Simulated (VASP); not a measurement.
# BaNi2P2 with PBEsol + U: from relaxation to properties, part 12 of 13

Aim: relax BaNi2P2, then compute properties on the relaxed cell. Left out of this account: 1 further run (bands with PBEsol + U: it shows nothing beyond the runs told). The start is a computed cell from the Materials Project.

VASP 6.6.1, plane waves and PAW; the level of theory is named at each step.

Still holding for the runs below: This run allows spin, but its moments start at zero, where symmetry between the spins tends to hold them, although Ni can carry a moment. A U on the itinerant d states of such a compound is hard to justify; it moves the bands at the Fermi level.

So far. Step 12 (Density of states (PBEsol + U)): The finer mesh and the other smearing move the Fermi level by +0.06 eV from the 6×6×6 run, one measure of the sampling error in the zero of the bands above. Of the states within 0.3 eV of the Fermi level, the largest shares in the PAW spheres are Ni d 38 %, P p 13 % and Ba d 7 %. The rest lies in smaller channels or between the spheres. Step 13 (Bands along the symmetry lines (PBEsol + U + SOC)): There is no gap at this level.

## (14) Vibrations at Γ (PBEsol + U)

This step: PBEsol, DFT+U (Ni d 3 eV), zero-moment start; plane waves and PAW (Ba_sv, Ni, P) (VASP 6.6.1).

Zone-centre modes test whether the atoms sit at a minimum within this cell. IBRION = 6 takes the force constants from differences of forces between displaced cells, so the forces must be tight.

The input, INCAR:

```
SYSTEM = BaNi2P2
PREC = Accurate
ENCUT = 400
EDIFF = 1E-08
NELM = 100
ISMEAR = 1
SIGMA = 0.2
LREAL = .FALSE.
ALGO = Normal
GGA = PS
NBANDS = 28
ISPIN = 2
MAGMOM = -0 -0 -0 -0 -0
LDAU = .TRUE.
LDAUTYPE = 2
LDAUL = -1 2 -1
LDAUU = 0 3 0
LDAUJ = 0 0 0
LDAUPRINT = 1
LASPH = .TRUE.
LMAXMIX = 4
LORBIT = 11
LWAVE = .FALSE.
LCHARG = .FALSE.
KPAR = 8
IBRION = 6
NFREE = 2
POTIM = 0.015
ISIF = 2
NSW = 1
```

The input, POSCAR:

```
BaNi2P2
1.0
   -3.8973107115      0.0000000000      0.0000000000
    0.0000000000      3.8973107115      0.0000000000
    1.9486553558     -1.9486553558     -5.8078094482
Ba Ni P
1 2 2
Direct
    0.0000000000      0.0000000000      0.0000000000
    0.7500000000      0.2500000000      0.5000000000
    0.2500000000      0.7500000000      0.5000000000
    0.3373467814      0.3373467814      0.6746935628
    0.6626532186      0.6626532186      0.3253064372
```

The input, KPOINTS:

```
Automatic mesh
0
Gamma
8 8 8
0 0 0
```

Potentials, in the order of the species: Ba_sv, Ni and P (PBE family, release 64).

The run is started by

```bash
$ mpirun -np 8 vasp_std
```

The log of the run:

```text
[... set-up lines as in an earlier step ...]
 entering main loop
       N       E                     dE             d eps       ncg     rms          rms(c)
DAV:   1     0.261324836052E+03    0.26132E+03   -0.15264E+04  6608   0.125E+03
DAV:   2    -0.537234812576E+01   -0.26670E+03   -0.25577E+03  6808   0.297E+02
DAV:   3    -0.282508095889E+02   -0.22878E+02   -0.22378E+02  7964   0.104E+02
DAV:   4    -0.290473208762E+02   -0.79651E+00   -0.79092E+00  9236   0.178E+01
DAV:   5    -0.290702846916E+02   -0.22964E-01   -0.22948E-01  8800   0.277E+00    0.206E+01
DAV:   6    -0.343756055397E+02   -0.53053E+01   -0.74290E+01  8020   0.126E+02    0.260E+01
DAV:   7    -0.264944816975E+02    0.78811E+01   -0.20877E+01  8256   0.810E+01    0.593E+00
DAV:   8    -0.265226488005E+02   -0.28167E-01   -0.42275E+00 10304   0.214E+01    0.421E+00
DAV:   9    -0.264398178664E+02    0.82831E-01   -0.62515E-01  9284   0.104E+01    0.887E-01
DAV:  10    -0.264414184649E+02   -0.16006E-02   -0.29237E-02  7960   0.103E+00    0.498E-01
DAV:  11    -0.264415309302E+02   -0.11247E-03   -0.14728E-03  8856   0.266E-01    0.232E-01
DAV:  12    -0.264416627692E+02   -0.13184E-03   -0.46188E-04  8772   0.151E-01    0.559E-02
DAV:  13    -0.264416614824E+02    0.12868E-05   -0.61403E-05  8520   0.705E-02    0.344E-02
DAV:  14    -0.264416592693E+02    0.22131E-05   -0.81860E-06 10300   0.204E-02    0.171E-02
DAV:  15    -0.264416584891E+02    0.78024E-06   -0.14542E-06  7308   0.677E-03    0.511E-03
DAV:  16    -0.264416585211E+02   -0.31968E-07   -0.36215E-07  7960   0.509E-03    0.134E-03
DAV:  17    -0.264416585342E+02   -0.13182E-07   -0.66430E-08  8968   0.277E-03    0.603E-04
DAV:  18    -0.264416585506E+02   -0.16390E-07   -0.10091E-08  4416   0.778E-04    0.329E-04
DAV:  19    -0.264416585644E+02   -0.13808E-07   -0.37970E-09  4004   0.824E-04    0.216E-04
DAV:  20    -0.264416585605E+02    0.39458E-08   -0.11366E-09  4024   0.232E-04
   1 F= -.26441659E+02 E0= -.26440941E+02  d E =-.215238E-02  mag=     0.0000
 Found     6 degrees of freedom:
 Finite differences POTIM= 0.01500 DOF=   6
 bond charge predicted
       N       E                     dE             d eps       ncg     rms          rms(c)
DAV:   1    -0.264403215229E+02    0.13370E-02   -0.22928E-01 10640   0.188E+00    0.136E-01
DAV:   2    -0.264413075646E+02   -0.98604E-03   -0.12201E-02 12364   0.577E-01    0.509E-02
DAV:   3    -0.264413140478E+02   -0.64832E-05   -0.20790E-04 15456   0.652E-02    0.296E-02
DAV:   4    -0.264413124285E+02    0.16193E-05   -0.16609E-05 11956   0.210E-02    0.788E-03
DAV:   5    -0.264413127654E+02   -0.33681E-06   -0.18807E-06 15036   0.159E-02    0.394E-03
DAV:   6    -0.264413127360E+02    0.29312E-07   -0.66455E-07 14192   0.127E-02    0.187E-03
DAV:   7    -0.264413126903E+02    0.45776E-07   -0.17042E-07 14556   0.490E-03    0.654E-04
DAV:   8    -0.264413126878E+02    0.24493E-08   -0.26895E-08  9292   0.784E-04
   2 F= -.26441313E+02 E0= -.26440596E+02  d E =-.215020E-02  mag=    -0.0000
[... from here on, the cycles between the ionic steps are left out ...]
   3 F= -.26441313E+02 E0= -.26440596E+02  d E =-.215039E-02  mag=     0.0000
   4 F= -.26441143E+02 E0= -.26440432E+02  d E =-.213317E-02  mag=    -0.0000
   5 F= -.26441143E+02 E0= -.26440432E+02  d E =-.213314E-02  mag=     0.0000
   6 F= -.26440767E+02 E0= -.26440060E+02  d E =-.212044E-02  mag=    -0.0000
   7 F= -.26440767E+02 E0= -.26440060E+02  d E =-.212029E-02  mag=    -0.0000
   8 F= -.26440803E+02 E0= -.26440081E+02  d E =-.216656E-02  mag=    -0.0000
   9 F= -.26440803E+02 E0= -.26440081E+02  d E =-.216656E-02  mag=     0.0000
  10 F= -.26440512E+02 E0= -.26439785E+02  d E =-.218113E-02  mag=    -0.0000
  11 F= -.26440512E+02 E0= -.26439785E+02  d E =-.218112E-02  mag=     0.0000
  12 F= -.26439693E+02 E0= -.26438965E+02  d E =-.218242E-02  mag=     0.0000
 Finite differences progress:
  Degree of freedom:   6/  6
  Displacement:        1/  2
  Total:              11/ 12
 bond charge predicted
       N       E                     dE             d eps       ncg     rms          rms(c)
DAV:   1    -0.264395598923E+02    0.13287E-03   -0.44671E-01  6632   0.279E+00    0.307E-01
DAV:   2    -0.264422212685E+02   -0.26614E-02   -0.30655E-02  8664   0.147E+00    0.267E-01
DAV:   3    -0.264418200991E+02    0.40117E-03   -0.36936E-03  8340   0.941E-01    0.151E-01
DAV:   4    -0.264417042423E+02    0.11586E-03   -0.45706E-04  9832   0.277E-01    0.796E-02
DAV:   5    -0.264417017258E+02    0.25165E-05   -0.12462E-04  7872   0.585E-02    0.180E-02
DAV:   6    -0.264417002239E+02    0.15019E-05   -0.21034E-05  8864   0.493E-02    0.104E-02
DAV:   7    -0.264416999150E+02    0.30894E-06   -0.21656E-06  7832   0.105E-02    0.642E-03
DAV:   8    -0.264416998157E+02    0.99248E-07   -0.56414E-07 10204   0.775E-03    0.186E-03
DAV:   9    -0.264416998247E+02   -0.89931E-08   -0.64453E-08  7184   0.149E-03
  13 F= -.26441700E+02 E0= -.26440999E+02  d E =-.210148E-02  mag=     0.0000
 Finite differences progress:
  Degree of freedom:   6/  6
  Displacement:        2/  2
  Total:              12/ 12
```

Run time: 8.9 min. Hardware: 8 MPI ranks of AMD EPYC 7R43, shared host; peak memory 5.9 GiB.

OUTCAR, selected parts (step 14):

```text
   k-points           NKPTS =     59   k-points in BZ     NKDIM =     59   number of bands    NBANDS=     28

   NELECT =      40.0000    total number of electrons

atom =   2  type =  2  l = 2

 onsite density matrix

spin component  1

  0.9090 -0.0000  0.0000  0.0000 -0.0000
 -0.0000  0.8614  0.0000  0.0000 -0.0000
  0.0000  0.0000  0.8821 -0.0000 -0.0006
  0.0000  0.0000 -0.0000  0.8608 -0.0000
 -0.0000 -0.0000 -0.0006 -0.0000  0.8153

spin component  2

  0.9090 -0.0000 -0.0000  0.0000 -0.0000
 -0.0000  0.8614  0.0000  0.0000 -0.0000
 -0.0000  0.0000  0.8821 -0.0000 -0.0006
  0.0000  0.0000 -0.0000  0.8608 -0.0000
 -0.0000 -0.0000 -0.0006 -0.0000  0.8153

 occupancies and eigenvectors

  o =  0.8152  v = -0.0000 -0.0000 -0.0093 -0.0000 -1.0000  0.0000  0.0000  0.0000  0.0000  0.0000      0.0000  0.0000  0.0000  0.0000  0.0000  0.0000  0.0000  0.0000  0.0000  0.0000
  o =  0.8152  v =  0.0000  0.0000  0.0000  0.0000  0.0000 -0.0000 -0.0000 -0.0093 -0.0000 -1.0000      0.0000  0.0000  0.0000  0.0000  0.0000  0.0000  0.0000  0.0000  0.0000  0.0000
  o =  0.8608  v =  0.0000  0.0000  0.0000  0.0000  0.0000 -0.0000 -0.0000  0.0000  1.0000 -0.0000      0.0000  0.0000  0.0000  0.0000  0.0000  0.0000  0.0000  0.0000  0.0000  0.0000
  o =  0.8608  v =  0.0000  0.0000 -0.0000 -1.0000  0.0000  0.0000  0.0000  0.0000  0.0000  0.0000      0.0000  0.0000  0.0000  0.0000  0.0000  0.0000  0.0000  0.0000  0.0000  0.0000
  o =  0.8614  v =  0.0000  1.0000 -0.0000  0.0000 -0.0000  0.0000  0.0000  0.0000  0.0000  0.0000      0.0000  0.0000  0.0000  0.0000  0.0000  0.0000  0.0000  0.0000  0.0000  0.0000
  o =  0.8614  v =  0.0000  0.0000  0.0000  0.0000  0.0000  0.0000  1.0000 -0.0000  0.0000 -0.0000      0.0000  0.0000  0.0000  0.0000  0.0000  0.0000  0.0000  0.0000  0.0000  0.0000
  o =  0.8821  v =  0.0000  0.0000  0.0000  0.0000  0.0000  0.0000 -0.0000 -1.0000  0.0000  0.0093      0.0000  0.0000  0.0000  0.0000  0.0000  0.0000  0.0000  0.0000  0.0000  0.0000
  o =  0.8821  v =  0.0000 -0.0000 -1.0000  0.0000  0.0093  0.0000  0.0000  0.0000  0.0000  0.0000      0.0000  0.0000  0.0000  0.0000  0.0000  0.0000  0.0000  0.0000  0.0000  0.0000
  o =  0.9090  v = -1.0000  0.0000 -0.0000 -0.0000  0.0000  0.0000  0.0000  0.0000  0.0000  0.0000      0.0000  0.0000  0.0000  0.0000  0.0000  0.0000  0.0000  0.0000  0.0000  0.0000
  o =  0.9090  v =  0.0000  0.0000  0.0000  0.0000  0.0000 -1.0000  0.0000 -0.0000 -0.0000  0.0000      0.0000  0.0000  0.0000  0.0000  0.0000  0.0000  0.0000  0.0000  0.0000  0.0000

atom =   3  type =  2  l = 2

 onsite density matrix

spin component  1

  0.9090 -0.0000  0.0000  0.0000 -0.0000
 -0.0000  0.8608  0.0000 -0.0000 -0.0000
  0.0000  0.0000  0.8821 -0.0000  0.0006
  0.0000 -0.0000 -0.0000  0.8614 -0.0000
 -0.0000 -0.0000  0.0006 -0.0000  0.8153

spin component  2

  0.9090 -0.0000 -0.0000  0.0000 -0.0000
 -0.0000  0.8608  0.0000 -0.0000 -0.0000
 -0.0000  0.0000  0.8821 -0.0000  0.0006
  0.0000 -0.0000 -0.0000  0.8614 -0.0000
 -0.0000 -0.0000  0.0006 -0.0000  0.8153

 occupancies and eigenvectors

  o =  0.8152  v =  0.0000  0.0000 -0.0093  0.0000  1.0000  0.0000  0.0000  0.0000  0.0000  0.0000      0.0000  0.0000  0.0000  0.0000  0.0000  0.0000  0.0000  0.0000  0.0000  0.0000
  o =  0.8152  v =  0.0000  0.0000  0.0000  0.0000  0.0000  0.0000  0.0000 -0.0093  0.0000  1.0000      0.0000  0.0000  0.0000  0.0000  0.0000  0.0000  0.0000  0.0000  0.0000  0.0000
  o =  0.8608  v =  0.0000  0.0000  0.0000  0.0000  0.0000  0.0000  1.0000 -0.0000  0.0000 -0.0000      0.0000  0.0000  0.0000  0.0000  0.0000  0.0000  0.0000  0.0000  0.0000  0.0000
  o =  0.8608  v =  0.0000  1.0000 -0.0000  0.0000 -0.0000  0.0000  0.0000  0.0000  0.0000  0.0000      0.0000  0.0000  0.0000  0.0000  0.0000  0.0000  0.0000  0.0000  0.0000  0.0000
  o =  0.8614  v =  0.0000  0.0000 -0.0000 -1.0000  0.0000  0.0000  0.0000  0.0000  0.0000  0.0000      0.0000  0.0000  0.0000  0.0000  0.0000  0.0000  0.0000  0.0000  0.0000  0.0000
[...]
9 f  =    3.029578 THz    19.035397 2PiTHz  101.055829 cm-1    12.529320 meV
             X         Y         Z           dx          dy          dz
      0.000000  0.000000  0.000000     0.201765    0.724595   -0.000000
     -1.948655 -0.000000 -2.903905    -0.108109   -0.388249    0.000000
      0.000000  1.948655 -2.903905    -0.108109   -0.388249    0.000000
      0.000000 -0.000000 -3.918492    -0.062738   -0.225311    0.000000
     -1.948655  1.948655 -1.889318    -0.062738   -0.225311    0.000000

  10 f  =    3.029578 THz    19.035397 2PiTHz  101.055829 cm-1    12.529320 meV
             X         Y         Z           dx          dy          dz
      0.000000  0.000000  0.000000     0.724595   -0.201765    0.000000
     -1.948655 -0.000000 -2.903905    -0.388249    0.108109   -0.000000
      0.000000  1.948655 -2.903905    -0.388249    0.108109   -0.000000
      0.000000 -0.000000 -3.918492    -0.225311    0.062738   -0.000000
     -1.948655  1.948655 -1.889318    -0.225311    0.062738   -0.000000

  11 f  =    2.395532 THz    15.051573 2PiTHz   79.906352 cm-1     9.907121 meV
             X         Y         Z           dx          dy          dz
      0.000000  0.000000  0.000000     0.000000    0.000000    0.000000
     -1.948655 -0.000000 -2.903905    -0.498547    0.362993   -0.000000
      0.000000  1.948655 -2.903905     0.498547   -0.362993    0.000000
      0.000000 -0.000000 -3.918492    -0.279679   -0.203635   -0.000000
     -1.948655  1.948655 -1.889318     0.279679    0.203635    0.000000

  12 f  =    2.395532 THz    15.051573 2PiTHz   79.906352 cm-1     9.907121 meV
             X         Y         Z           dx          dy          dz
      0.000000  0.000000  0.000000     0.000000   -0.000000    0.000000
     -1.948655 -0.000000 -2.903905     0.362993    0.498547   -0.000000
      0.000000  1.948655 -2.903905    -0.362993   -0.498547    0.000000
      0.000000 -0.000000 -3.918492     0.203635   -0.279679    0.000000
     -1.948655  1.948655 -1.889318    -0.203635    0.279679   -0.000000

  13 f/i=    0.001401 THz     0.008804 2PiTHz    0.046741 cm-1     0.005795 meV
             X         Y         Z           dx          dy          dz
      0.000000  0.000000  0.000000    -0.000000   -0.000000   -0.658722
     -1.948655 -0.000000 -2.903905    -0.000000   -0.000000   -0.430378
      0.000000  1.948655 -2.903905    -0.000000   -0.000000   -0.430378
      0.000000 -0.000000 -3.918492    -0.000000   -0.000000   -0.312758
     -1.948655  1.948655 -1.889318    -0.000000   -0.000000   -0.312758

  14 f/i=    0.008174 THz     0.051358 2PiTHz    0.272651 cm-1     0.033804 meV
             X         Y         Z           dx          dy          dz
      0.000000  0.000000  0.000000     0.002572    0.657045   -0.000000
     -1.948655 -0.000000 -2.903905     0.001689    0.431531   -0.000000
      0.000000  1.948655 -2.903905     0.001689    0.431531   -0.000000
      0.000000 -0.000000 -3.918492     0.001225    0.312920   -0.000000
     -1.948655  1.948655 -1.889318     0.001225    0.312920   -0.000000

  15 f/i=    0.008174 THz     0.051358 2PiTHz    0.272651 cm-1     0.033804 meV
             X         Y         Z           dx          dy          dz
      0.000000  0.000000  0.000000     0.657045   -0.002572   -0.000000
     -1.948655 -0.000000 -2.903905     0.431531   -0.001689   -0.000000
      0.000000  1.948655 -2.903905     0.431531   -0.001689   -0.000000
      0.000000 -0.000000 -3.918492     0.312920   -0.001225   -0.000000
     -1.948655  1.948655 -1.889318     0.312920   -0.001225   -0.000000

 ELASTIC MODULI CONTR FROM IONIC RELAXATION (kBar)
 Direction    XX          YY          ZZ          XY          YZ          ZX
 --------------------------------------------------------------------------------
 XX        -537.2245   -208.3223   -192.6437      0.0000     -0.0000      0.0000
 YY        -208.3223   -537.2245   -192.6437      0.0000     -0.0000      0.0000
 ZZ        -192.6437   -192.6437    -99.5554      0.0000     -0.0000      0.0000
 XY           0.0000      0.0000      0.0000     -0.0000      0.0000     -0.0000
 YZ          -0.0000     -0.0000     -0.0000      0.0000   -247.1149      0.0000
 ZX           0.0000      0.0000      0.0000     -0.0000      0.0000   -247.1141
 --------------------------------------------------------------------------------

 magnetization (x)
# of ion       s       p       d       tot
------------------------------------------
    1       -0.000  -0.000  -0.000  -0.000
    2       -0.000  -0.000   0.000   0.000
    3       -0.000  -0.000   0.000   0.000
    4        0.000   0.000   0.000   0.000
    5        0.000   0.000   0.000   0.000
--------------------------------------------------
tot         -0.000  -0.000   0.000  -0.000

[... 6 parts as in an earlier step ...]

[... 10 further parts left out ...]
[key lines of the parts left out:]
E-fermi :   6.5948
```

CONTCAR:

```
BaNi2P2
   1.00000000000000
    -3.8973107114999999    0.0000000000000000    0.0000000000000000
     0.0000000000000000    3.8973107114999999    0.0000000000000000
     1.9486553557999999   -1.9486553557999999   -5.8078094481999996
  Ba              Ni              P
     1     2     2
Direct
     0.0000000000000000    0.0000000000000000    0.0000000000000000
     0.7500000000000000    0.2500000000000000    0.5000000000000000
     0.2500000000000000    0.7500000000000000    0.5000000000000000
     0.3386381460818287    0.3386381460818287    0.6772762921635913
     0.6626532185999991    0.6626532185999991    0.3253064371999983
```

The last energy, forces, stress and levels in OUTCAR belong to the last displaced cell, not to the cell of POSCAR.

Numbers from this step:

```
bands                     : 28
irreducible k-points      : 59
pressure of the cell      : -0.09120 GPa
largest force of the cell : 0.06738 eV/Å
```

Modes at Γ, with each element's share of the kinetic energy:

```
mode  frequency (cm⁻¹)  symmetry  Ba %  Ni %  P %
   1              -0.3  acoustic    43    37   20
   2              -0.3  acoustic    43    37   20
   3               0.0  acoustic    43    37   20
   4              79.9        Eg     0    76   24
   5              79.9        Eg     0    76   24
   6             101.1        Eu    57    32   11
   7             101.1        Eu    57    32   11
   8             126.5       A2u    57    27   17
   9             186.2        Bg     0   100    0
  10             294.7       A2u     0    36   64
  11             303.4       A1g     0     0  100
  12             346.7        Eu     0    30   69
  13             346.7        Eu     0    30   69
  14             349.2        Eg     0    24   76
  15             349.2        Eg     0    24   76
```

Displacements in mode 4 (79.9 cm⁻¹), the largest set to 1:
```
Ba1  0.00  0.00  0.00
Ni2  0.73  1.00  0.00
Ni3 -0.73 -1.00  0.00
P4   0.56 -0.77  0.00
P5  -0.56  0.77  0.00
```

Displacements in mode 11 (303.4 cm⁻¹), the largest set to 1:
```
Ba1  0.00  0.00  0.00
Ni2  0.00  0.00  0.00
Ni3  0.00  0.00  0.00
P4   0.00  0.00 -1.00
P5   0.00  0.00  1.00
```

The three acoustic modes lie within 0.3 cm⁻¹ of zero, and all others are real. By the characters of their eigenvectors the optical modes sort into (cm⁻¹) Raman active: Eg 80, Bg 186, A1g 303, Eg 349; infrared active: Eu 101, A2u 126, A2u 295, Eu 347. B labels carry no number here, since it depends on the setting of the axes. With a centre of inversion no mode is active in both.

[end of part 12 of 13]

[Lines on the potential files, build, host, timing and source positions are cut from VASP's logs without a mark.]

[Logs are printed without paths, hosts, clocks, repeated set-up lines and the standing remarks that a program may print on its own settings, such as how far it seeks lower states.]

[Hosts, paths, dates, database ids (printed as entryN), source tags and the programs' standing remarks are cut or masked in the printed files.]

[A measured line is paired with the nearest computed mode of its activity, which favours agreement.]

[In band tables of VASP the shares of atoms and orbitals are scaled to a sum of 1 inside the atoms' spheres.]
